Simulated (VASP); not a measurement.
These are PBE GGA, VASP's PBE PAW potentials (set 64) (plane waves; VASP) values and carry that method's errors.

A VASP calculation is set up with these files.

File KPOINTS:
```
Automatic mesh
0
Gamma
8 8 8
0 0 0
```

**POSCAR**
```
EuO
1
    0.0000000000     2.4888842370     2.4888842370
    2.4888842370     0.0000000000     2.4888842370
    2.4888842370     2.4888842370     0.0000000000
Eu O
1 1
Direct
 -0.0301339849   0.0301339849  -0.0301339849
  0.5000000000   0.5000000000   0.5000000000
```

### INCAR
```
SYSTEM = EuO
PREC = Accurate; ENCUT = 600; LREAL = .False.
LASPH = .True.
EDIFF = 1E-7; NELM = 100; ALGO = Normal
LMAXMIX = 6
ISMEAR = 0; SIGMA = 0.05
GGA = PE
ISIF = 2
LWAVE = .False.; LCHARG = .False.
```

POTCAR, in this order: Eu_2 O (PBE.64 set). Program: vasp_std.

Output of the run:

**OSZICAR**
```
       N       E                     dE             d eps       ncg     rms          rms(c)
DAV:   1     0.963135820284E+02    0.96314E+02   -0.67928E+03  1354   0.136E+03
DAV:   2    -0.642491524437E+01   -0.10274E+03   -0.96073E+02  1992   0.339E+02
DAV:   3    -0.150104883458E+02   -0.85856E+01   -0.84678E+01  2000   0.104E+02
DAV:   4    -0.151418583031E+02   -0.13137E+00   -0.13097E+00  2053   0.110E+01
DAV:   5    -0.151429923263E+02   -0.11340E-02   -0.11336E-02  1916   0.790E-01    0.170E+01
DAV:   6    -0.132818768970E+02    0.18611E+01   -0.13041E+01  2077   0.305E+01    0.169E+01
DAV:   7    -0.131895091530E+02    0.92368E-01   -0.55216E-01  2007   0.717E+00    0.100E+01
DAV:   8    -0.132004799910E+02   -0.10971E-01   -0.84148E-02  2035   0.387E+00    0.470E-01
DAV:   9    -0.132003438199E+02    0.13617E-03   -0.33613E-03  1654   0.559E-01    0.133E-01
DAV:  10    -0.132007503411E+02   -0.40652E-03   -0.68541E-04  1879   0.301E-01    0.659E-02
DAV:  11    -0.132007616192E+02   -0.11278E-04   -0.32104E-05  2052   0.745E-02    0.222E-02
DAV:  12    -0.132007667285E+02   -0.51094E-05   -0.93250E-06  1475   0.308E-02    0.263E-03
DAV:  13    -0.132007668213E+02   -0.92759E-07   -0.41265E-07  1890   0.736E-03
   1 F= -.13200767E+02 E0= -.13200767E+02  d E =-.707764E-11
```

File OUTCAR:
```
------------------------ aborting loop because EDIFF is reached ----------------------------------------
  FORCE on cell =-STRESS in cart. coord.  units (eV):
  Direction    XX          YY          ZZ          XY          YZ          ZX
  --------------------------------------------------------------------------------------
  Total       -0.1188705      0.5584768     -0.1188705      0.0000000      0.0000000     -0.0000000
  in kB       -6.1764740     29.0182755     -6.1764740      0.0000000      0.0000000     -0.0000000
  external PRESSURE =       5.5551092 kB  Pullay stress =       0.0000000 kB
  volume of cell :       30.84
      direct lattice vectors                 reciprocal lattice vectors
     0.000000000  2.488884237  2.488884237    -0.200893233  0.200893233  0.200893233
     2.488884237  0.000000000  2.488884237     0.200893233 -0.200893233  0.200893233
     2.488884237  2.488884237  0.000000000     0.200893233  0.200893233 -0.200893233
 POSITION                                       TOTAL-FORCE (eV/Angst)
 -----------------------------------------------------------------------------------
      2.48888      4.82777      2.48888         0.000000      0.351318      0.000000
      2.48888      2.48888      2.48888         0.000000     -0.351318      0.000000
 -----------------------------------------------------------------------------------
    total drift:                               -0.000000      0.000080     -0.000000
  FREE ENERGIE OF THE ION-ELECTRON SYSTEM (eV)
  ---------------------------------------------------
  free  energy   TOTEN  =       -13.2007668213 eV

  energy  without entropy=      -13.2007668213  energy(sigma->0) =      -13.20076682
```
(Selected blocks of OUTCAR.)

OUTCAR:
```
 val. band max:        1.5372761650   @ k =   0.5000   0.5000   0.0000

 cond. band min:       4.2679612823   @ k =   0.5000   0.0000   0.5000


 Fermi energy:         1.7413131275

 k-point     1 :       0.0000    0.0000    0.0000
  band No.  band energies     occupation
      1     -13.9659      2.00000
      2     -12.7973      2.00000
      3     -12.7973      2.00000
      4     -12.7106      2.00000
      5       1.3845      2.00000
      6       1.3845      2.00000
      7       1.4167      2.00000
      8       5.9801      0.00000
      9       7.5693      0.00000
     10       7.6875      0.00000
     11       7.6875      0.00000

 k-point     2 :       0.1250    0.0000    0.0000
  band No.  band energies     occupation
      1     -14.4724      2.00000
      2     -12.8380      2.00000
      3     -12.8155      2.00000
      4     -12.2465      2.00000
      5       0.8453      2.00000
      6       1.1413      2.00000
      7       1.2215      2.00000
      8       6.7463      0.00000
      9       7.4669      0.00000
     10       7.9782      0.00000
     11       8.0020      0.00000

 k-point     3 :       0.2500    0.0000    0.0000
  band No.  band energies     occupation
      1     -15.2322      2.00000
      2     -12.8786      2.00000
      3     -12.8586      2.00000
      4     -11.6457      2.00000
      5      -0.0565      2.00000
      6       0.6205      2.00000
      7       0.6880      2.00000
      8       7.4123      0.00000
      9       8.5569      0.00000
     10       8.9120      0.00000
     11       8.9228      0.00000

 k-point     4 :       0.3750    0.0000    0.0000
  band No.  band energies     occupation
      1     -15.7889      2.00000
      2     -12.9161      2.00000
      3     -12.9007      2.00000
      4     -11.2498      2.00000
      5      -0.7671      2.00000
      6       0.1684      2.00000
      7       0.2120      2.00000
      8       7.8806      0.00000
      9      10.0048      0.00000
...
```

The 4f electrons are frozen in the core of the lanthanide potential, so 4f levels, which can set the real gap, and their magnetism are missing.

The compound is EuO in the rock salt structure. This cell was strained or had an atom moved on purpose.
